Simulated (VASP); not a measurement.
A cell of LiH (rock salt) near equilibrium:

```yaml
crystal:
  lattice:
    - [0.00000, 1.98793, 1.98793]
    - [1.98793, 0.00000, 1.98793]
    - [1.98793, 1.98793, 0.00000]
  atoms:
    - { symbol: Li, position: [0.00000, 0.00000, 0.00000] }
    - { symbol: H, position: [0.50000, 0.50000, 0.50000] }
```

Method: PBEsol GGA, VASP's PBE PAW potentials (set 64) (plane waves; VASP).

```json
[
 {"run": "as it is", "ΔE (meV/atom)": "0.0", "σxx": "-0.03", "σyy": "-0.03", "σzz": "-0.03", "largest shear component, with its sign (GPa)": "0.00", "gap (eV)": "2.73"},
 {"run": "after one change", "ΔE (meV/atom)": "1.1", "σxx": "-0.07", "σyy": "0.00", "σzz": "0.00", "largest shear component, with its sign (GPa)": "1.45", "gap (eV)": "2.72"}
]
```
Stress is in GPa, positive when the cell is compressed; gaps are those on the k-mesh, and 0.00 means metallic.

Q: What was changed between the two runs?
(A) shear strain γ_yz = -3.0 %
(B) isotropic strain of -3.0 %
(C) isotropic strain of -4.0 %
(D) biaxial strain of +1.5 % in the xz plane

A: A, shear strain γ_yz = -3.0 %

The compound is LiH in the rock salt structure.
